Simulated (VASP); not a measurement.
```
CELL_PARAMETERS angstrom
      0.00000     2.48880     2.48880
      2.48880     0.00000     2.48880
      2.48880     2.48880     0.00000
ATOMIC_POSITIONS crystal
  Y  0.00000 0.00000 0.00000
  N  0.50000 0.50000 0.50000
```

The base run (VASP): PBE GGA, plane waves, VASP's PBE PAW potentials (set 64). Settings: 520 eV cut-off, 8×8×8 Γ-centred mesh, Gaussian smearing of 0.050 eV, potentials Y_sv N.

One setting is varied; ΔE counts from the base run. The base run took about 30 core-seconds. Times come from single runs on busy shared machines, so they are rough: good to a factor of about 2.

```csv
setting,cost over the base run,electronic steps,ΔE (meV/atom)
"AMIX = 1.0, BMIX = 3.0, IMIX = 4",within a factor of 2,14,0.0
base run,reference,14,0.0
"AMIX = 0.1, BMIX = 1.0, IMIX = 4",within a factor of 2,20,0.0
"AMIX = 0.2, BMIX = 0.0001, IMIX = 1",within a factor of 2,31,0.0
"AMIX = 0.05, BMIX = 3.0, IMIX = 4",within a factor of 2,21,0.0
"AMIX = 0.1, BMIX = 0.0001, IMIX = 1",about 2 times,…,0.0
```

Task: One entry is withheld; supply it.

Result: 
- AMIX = 0.1, BMIX = 0.0001, IMIX = 1, electronic steps: 36

Left out are runs that failed, have no time on record or changed the cell.

The compound is YN in the rock salt structure. The cell was not relaxed at this level.
